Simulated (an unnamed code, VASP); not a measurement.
# Ga2PtSeS4 (1T-PtSSe under alpha-Ga2S3 ferroelectric layer, AC): VASP beside the unnamed code, part 2 of 2

One calculation is typed for both programs; each brings its own data sets. How far apart do they land? The cell is taken from a series of runs on this material, whose earlier steps may have relaxed, scaled, displaced or heated it; both programs get it as it stands.

VASP 6.6.1 and the unnamed code.

So far: The starting structure; VASP: single point, PBE with D3(BJ).

## Step 3: unnamed code: single point, PBE with D3(BJ)

Level of this step: the unnamed code beside VASP: Kohn-Sham DFT, plane waves, PBE with D3(BJ) (unnamed code).

The unnamed code runs on its default PAW (the set named soft_2) files.

The same cell, functional, mesh and smearing now go to the unnamed code, which takes its cutoff from its data sets.

The input, input.yaml:

```yaml
crystal:
  lattice:
    - [3.6176007707, 0.0, 0.0]
    - [-1.8088003854, 3.1329341682, 0.0]
    - [0.0, 0.0, 29.2372033941]
  atoms:
    - { symbol: Se, position: [0.6666666667, 0.3333333333, 0.3078269792] }
    - { symbol: Pt, position: [0.0, 0.0, 0.3543908374] }
    - { symbol: S, position: [0.3333333333, 0.6666666667, 0.3956596023] }
    - { symbol: S, position: [0.6666666667, 0.3333333333, 0.489607436] }
    - { symbol: Ga, position: [0.0, 0.0, 0.5253756406] }
    - { symbol: S, position: [0.0, 0.0, 0.6007388118] }
    - { symbol: Ga, position: [0.3333333333, 0.6666666667, 0.6531015002] }
    - { symbol: S, position: [0.6666666667, 0.3333333333, 0.6921730208] }
kpoints:
  mp_grid: { grid: [18, 18, 1] }
  band_path:
    path: [[0, 0, 0], [0.5, 0, 0], [0.33333333, 0.33333333, 0], [0, 0, 0]]
    npoints: 16
hamiltonian:
  xc: pbe
  dispersion: d3bj
scf:
  occupations: { method: fermi_dirac, width: 0.02585 }
  convergence: { dr2_threshold: 1.0e-10 }
efield:
  axis: 3
  dipole_correction: true
  ramp_position: 0.97
  ramp_width: 0.06
  amplitude: 0
output:
  dos: { projected: true, e_range: [-6, 5] }
  write_potential: true
  write_density: true
  volumetric_format: npy
  elf: true
```

The run is started by

```sh
> dft run input.yaml --threads 4 --pin off --max-ram 6144MiB --backend cpu --events-out ev --progress --plain --runs-dir out
```

Numbers of over 12 decimals in the logs are rounded to 6 here.

What it wrote:

```text
Engine: dft, x86_64-unknown-linux-gnu
Pseudopotentials: kind: paw
Pseudopotential: Se, paw, valence charge 16, recommended cutoff 420 eV (normal), Se.paw
Pseudopotential: Pt, paw, valence charge 18, recommended cutoff 420 eV (normal), Pt.paw
Pseudopotential: S, paw, valence charge 6, recommended cutoff 420 eV (normal), S.paw
Pseudopotential: Ga, paw, valence charge 13, recommended cutoff 420 eV (normal), Ga.paw
Functional definition: PBE
  parameter kappa = 0.804
  parameter beta = 0.066725
  exchange = pbe_x(kappa = kappa, mu = beta*pi^2/3)
  correlation = pbe_c(beta = beta)
Crystal: 8 atoms, lattice volume = 331.366 Å³
Basis set: ecut = 420 eV, 6409 PW (Γ)
Bands: 51, of which v1, the nominal top of the filled ones, is band 42 counted from 1 (41 counted from 0)
Symmetry: 6 space group operations
Space group: P3m1 (ITA 156), of the structure as read, at distance tolerance 6.9e-5 Å
k-points: 37 of 324 (time reversal used)
Non-local potential: Se, projectors of the file, l = 0: 2, l = 1: 2, l = 2: 3, l = 3: 1
Non-local potential: Pt, projectors of the file, l = 0: 3, l = 1: 2, l = 2: 2, l = 3: 1
Non-local potential: S, projectors of the file, l = 0: 2, l = 1: 2, l = 2: 2
Non-local potential: Ga, projectors of the file, l = 0: 2, l = 1: 2, l = 2: 3, l = 3: 1
PAW form: soft (Blöchl's): semilocal exchange-correlation on the pseudo side does not see the compensation charge
PAW one-centre angular grid: Se, 590 points (default); XC on 64 Gauss nodes
PAW one-centre angular grid: Pt, 590 points (default); XC on 64 Gauss nodes
PAW one-centre angular grid: S, 110 points (default); XC on 64 Gauss nodes
PAW one-centre angular grid: Ga, 590 points (default); XC on 64 Gauss nodes
Initial density: superposition of atomic densities (neutral atoms: chi_scale 0, normalization atom), corrected by the library's trained network
Initial wavefunctions: pseudopotential atomic-orbital guess
Functional: x = pbe(κ = 0.804, μ = 0.219515), c = pbe(β = 0.066725)
SCF iter   1: F=—  HF=-29172.827005 eV  |F-HF|=—  |Δ(HF+E_count)|=         —  Δρ=1.78e-3  dr2=1.24e-1  ethr=1.77e-3  p=-0.056 e·Å  D=-3.04e-2 V/Å  ΔV_dip=0.89 eV  dr2_dipole=7.71e-2  V_vac-E_F(+/−)=5.69/4.80 eV  ⟨swp⟩=9.4  Hψ=8275  notcnv=0  defer=8
efield: sawtooth ramp at fractional position 0.9700 (set: `efield.ramp_position`, or a place that a band, a saddle search or an elastic batch's reference lends), width 0.0600; the density the first Hamiltonian is built on has a dipole p = -0.056 e·Å; the dipole correction subtracts the counter field D = -3.04e-2 V/Å, which shifts the + side's vacuum level by +0.89 eV against the − side's; the planar-averaged density in the ramp window peaks in size at 8.5e-6 e/Å³
preconditioner: auto → Resta (q_TF=auto, 2.170 Å⁻¹)  ε∞=2.8  [insulator: Δε(μ)=1.370 eV  Ē_g=12.194 eV  σ=0.026 eV  W_gap=1.00  n_scr=62 (ndim 8)  ℏωp=16.6 eV  f_vac=0.510  D(μ)=0.00/eV (n_scr^D=0)  ε∞_Penn≈2.8  vacuum switching on, ρ_ref=1.1e-2 e/Å³]
SCF iter   2: F=—  HF=-29172.828027 eV  |F-HF|=—  |Δ(HF+E_count)|=   1.02e-3  Δρ=2.56e-3  dr2=1.37e-1  ethr=1.47e-4  p=-0.152 e·Å  D=-8.30e-2 V/Å  ΔV_dip=2.43 eV  dr2_dipole=6.62e-2  V_vac-E_F(+/−)=6.65/4.22 eV  ⟨swp⟩=3.1  Hψ=3155  notcnv=0  defer=143
SCF iter   3: F=—  HF=-29172.812348 eV  |F-HF|=—  |Δ(HF+E_count)|=   1.57e-2  Δρ=8.14e-4  dr2=1.23e-2  ethr=1.47e-4  p=-0.106 e·Å  D=-5.80e-2 V/Å  ΔV_dip=1.70 eV  dr2_dipole=3.39e-3  V_vac-E_F(+/−)=6.30/4.60 eV  ⟨swp⟩=3.1  Hψ=2526  notcnv=0  defer=133
SCF iter   4: F=—  HF=-29172.811731 eV  |F-HF|=—  |Δ(HF+E_count)|=   6.17e-4  Δρ=4.73e-4  dr2=2.94e-3  ethr=1.47e-5  p=-0.115 e·Å  D=-6.29e-2 V/Å  ΔV_dip=1.84 eV  dr2_dipole=5.62e-5  V_vac-E_F(+/−)=6.33/4.49 eV  ⟨swp⟩=2.1  Hψ=2337  notcnv=0  defer=136
SCF iter   5: F=—  HF=-29172.811643 eV  |F-HF|=—  |Δ(HF+E_count)|=   8.81e-5  Δρ=2.09e-4  dr2=1.73e-4  ethr=3.49e-6  p=-0.119 e·Å  D=-6.50e-2 V/Å  ΔV_dip=1.90 eV  dr2_dipole=2.30e-7  V_vac-E_F(+/−)=6.37/4.47 eV  ⟨swp⟩=2.0  Hψ=1996  notcnv=0  defer=136
SCF iter   6: F=—  HF=-29172.811710 eV  |F-HF|=—  |Δ(HF+E_count)|=   6.69e-5  Δρ=1.08e-4  dr2=4.18e-5  ethr=2.06e-7  p=-0.120 e·Å  D=-6.54e-2 V/Å  ΔV_dip=1.91 eV  dr2_dipole=9.10e-7  V_vac-E_F(+/−)=6.37/4.46 eV  ⟨swp⟩=2.0  Hψ=2680  notcnv=0  defer=136
SCF iter   7: F=—  HF=-29172.811726 eV  |F-HF|=—  |Δ(HF+E_count)|=   1.54e-5  Δρ=5.41e-5  dr2=1.42e-5  ethr=4.98e-8  p=-0.120 e·Å  D=-6.53e-2 V/Å  ΔV_dip=1.91 eV  dr2_dipole=6.46e-7  V_vac-E_F(+/−)=6.37/4.46 eV  ⟨swp⟩=2.0  Hψ=2409  notcnv=0  defer=136
SCF iter   8: F=—  HF=-29172.811733 eV  |F-HF|=—  |Δ(HF+E_count)|=   7.69e-6  Δρ=1.34e-5  dr2=6.73e-7  ethr=1.69e-8  p=-0.119 e·Å  D=-6.53e-2 V/Å  ΔV_dip=1.91 eV  dr2_dipole=3.12e-9  V_vac-E_F(+/−)=6.37/4.46 eV  ⟨swp⟩=2.0  Hψ=2388  notcnv=0  defer=136
SCF iter   9: F=—  HF=-29172.811667 eV  |F-HF|=—  |Δ(HF+E_count)|=   6.67e-5  Δρ=5.93e-6  dr2=9.39e-8  ethr=8.01e-10  p=-0.120 e·Å  D=-6.53e-2 V/Å  ΔV_dip=1.91 eV  dr2_dipole=6.99e-9  V_vac-E_F(+/−)=6.37/4.46 eV  ⟨swp⟩=2.5  Hψ=2928  notcnv=0  defer=136
SCF iter  10: F=—  HF=-29172.811667 eV  |F-HF|=—  |Δ(HF+E_count)|=   1.25e-7  Δρ=1.63e-6  dr2=8.21e-9  ethr=1.12e-10  p=-0.120 e·Å  D=-6.53e-2 V/Å  ΔV_dip=1.91 eV  dr2_dipole=1.82e-10  V_vac-E_F(+/−)=6.37/4.46 eV  ⟨swp⟩=2.1  Hψ=2827  notcnv=0  defer=136
SCF iter  11: F=—  HF=-29172.811667 eV  |F-HF|=—  |Δ(HF+E_count)|=   1.03e-8  Δρ=6.47e-7  dr2=2.61e-9  ethr=9.78e-12  p=-0.120 e·Å  D=-6.53e-2 V/Å  ΔV_dip=1.91 eV  dr2_dipole=9.94e-10  V_vac-E_F(+/−)=6.37/4.46 eV  ⟨swp⟩=2.0  Hψ=2969  notcnv=0  defer=136
SCF iter  12: F=—  HF=-29172.811667 eV  |F-HF|=—  |Δ(HF+E_count)|=   1.04e-9  Δρ=2.96e-7  dr2=1.03e-9  ethr=3.11e-12  p=-0.120 e·Å  D=-6.53e-2 V/Å  ΔV_dip=1.91 eV  dr2_dipole=4.12e-10  V_vac-E_F(+/−)=6.37/4.46 eV  ⟨swp⟩=2.0  Hψ=2969  notcnv=0  defer=136
SCF iter  13: F=—  HF=-29172.811667 eV  |F-HF|=—  |Δ(HF+E_count)|=  8.00e-11  Δρ=1.30e-7  dr2=1.14e-10  ethr=1.23e-12  p=-0.120 e·Å  D=-6.53e-2 V/Å  ΔV_dip=1.91 eV  dr2_dipole=8.76e-12  V_vac-E_F(+/−)=6.37/4.46 eV  ⟨swp⟩=2.0  Hψ=2087  notcnv=0  defer=136
SCF iter  14: F=-29172.811667 eV  HF=-29172.811667 eV  |F-HF|=1.09e-11  |Δ(HF+E_count)|=  8.37e-11  Δρ=6.11e-8  dr2=5.77e-11  ethr=1.00e-12  p=-0.120 e·Å  D=-6.53e-2 V/Å  ΔV_dip=1.91 eV  dr2_dipole=5.50e-13  V_vac-E_F(+/−)=6.37/4.46 eV  ⟨swp⟩=14.6  Hψ=6503  notcnv=0
SCF 1 converged in 14 iterations: F = -29172.811667 eV  dr2 = 5.77e-11
  greatest PAW one-centre occupation: 1.000 electrons in one spin orbital (limit 2), on the Pt atom at site 1 (counted from 0), in its partial waves of l = 0
NSCF: frozen V_eff on 49 k-points
efield: sawtooth ramp at fractional position 0.9700 (kept from the solve that this one continues, or follows in the run), width 0.0600; the density the first Hamiltonian is built on has a dipole p = -0.120 e·Å; the dipole correction subtracts the counter field D = -6.53e-2 V/Å, which shifts the + side's vacuum level by +1.91 eV against the − side's; the planar-averaged density in the ramp window peaks in size at 6.0e-6 e/Å³
WARN: The output density's exchange-correlation potential varies sharply where the density is thin. Do not read a vacuum level from v_tot or v_xc, or from such a field of the output density. On a cell that repeats whose density bears no net charge and no dipole along the vacuum's axis use v_es (v_loc + v_h of the components); under efield.dipole_correction with no amplitude use v_es + v_field, which holds any externa [...]
SCF converged after 14 iterations
Free energy (F): -29172.811667 eV
Harris-Foulkes:  -29172.811667 eV  (|F-HF|=1.09e-11)
Internal energy: -29172.811667 eV  (E = F + TS)
E sigma→0 (E₀):  -29172.811667 eV
Fermi energy:    1.385280 eV
Dipole field:    D = -0.065263 V/Å  (p = -0.119513 e·Å, saw-weighted, corrected)
Work function:   Φ+ = 6.3684 eV   Φ− = 4.4603 eV
Levels:          The Fermi level and band energies are counted from a zero that moves with the ramp; work functions are not
--- Per-component energies (eV) ---
  E_band       = -1459.602653
  E_kinetic    = 1413.325283
  E_local      = -87255.360310  (includes V_loc(G=0)·N_el)
  E_nonlocal   = 573.153153
  E_hartree    = 42801.353521
  E_xc         = -890.737425
  E_vxc        = -864.586296  (∫ρ·V_xc dr)
  E_paw        = -17751.329574  (= ΣΔE_a)
  E_vpaw       = -924.448853  (= ΣTr[D̂ρ^β])
  E_aug_tail   = -0.000611  (compensation charges beyond the density's cutoff)
  E_efield     = 0.003900  (sawtooth field / dipole correction)
  E_vefield    = -4.393173  (∫n·V_field dr)
  E_ewald      = 31939.197101
  E_disp       = -2.416704  (pairwise vdW)
  E_smearing   = -0.000000  (= −TS)
  E_closure    = -0.000000  (closes the sum)
  Σ components = -29172.811667   (vs F -29172.811667, Δ=0.00e0)
--- Band table (eV; the first three rows and the last of 37) ---
  k-point 0: bands = [... 38 lower, 0.6147, 0.6147, 0.7216, 0.7216, 2.8050, 3.3012, 3.3012, 3.9758, ... 5 higher]
  k-point 1: bands = [... 38 lower, 0.4395, 0.4402, 0.6815, 0.8312, 2.9497, 3.1051, 3.2459, 4.1374, ... 5 higher]
  k-point 2: bands = [... 38 lower, 0.1810, 0.4114, 0.5778, 0.9107, 2.5431, 3.1110, 3.3767, 4.4139, ... 5 higher]
  k-point 36: bands = [... 38 lower, -0.9446, -0.7625, -0.5365, 0.5464, 1.8426, 2.5014, 3.5578, 4.1939, ... 5 higher]
```

The job ended after 58 s (4 threads of AMD EPYC (Zen 3), shared host; peak memory 1.2 GiB).

## Step 4: Side by side

Known differences besides the potentials themselves: the data sets hold 84 valence electrons in the unnamed code (on its default PAW (the set named soft_2) files) and 66 in VASP; the cutoff is 420 eV in the unnamed code and 400 eV in VASP. Total energies have different zeros and are not compared.

Compared:

| quantity | unnamed code | VASP | difference |
| --- | --- | --- | --- |
| gap on the k mesh (eV) | 0.915 | 0.911 | +0.005 |

A gap on the mesh is an upper bound, since the band edges may lie between its points; neither run holds spin-orbit coupling, which can move the band edges of a compound of Pt. Where the cell holds vacuum, a pressure given here is an average over it and none of the material.

## Step 5: Summary of results

* difference in gap on the k mesh (single point, PBE with D3(BJ)): 0.0048 eV

The difference in gap on the k mesh is 0.0048 eV (single point, PBE with D3(BJ)), within the 0.08 eV picked in this series as the mark of a large difference. The data sets hold unlike numbers of valence electrons (84 in the unnamed code and 66 in VASP), so part of the differences may come from the potentials. How closely two codes agree says nothing of how well the functional describes the real material.

[Lines on the potential files, build, host, timing and source positions are cut from VASP's logs without a mark.]

[Logs are printed without paths, hosts, clocks, repeated set-up lines and the standing remarks that a program may print on its own settings, such as how far it seeks lower states.]

[Hosts, paths, dates, database ids (printed as entryN), source tags and the programs' standing remarks are cut or masked in the printed files.]

[VASP runs that did not converge can be left out without a line of their own.]
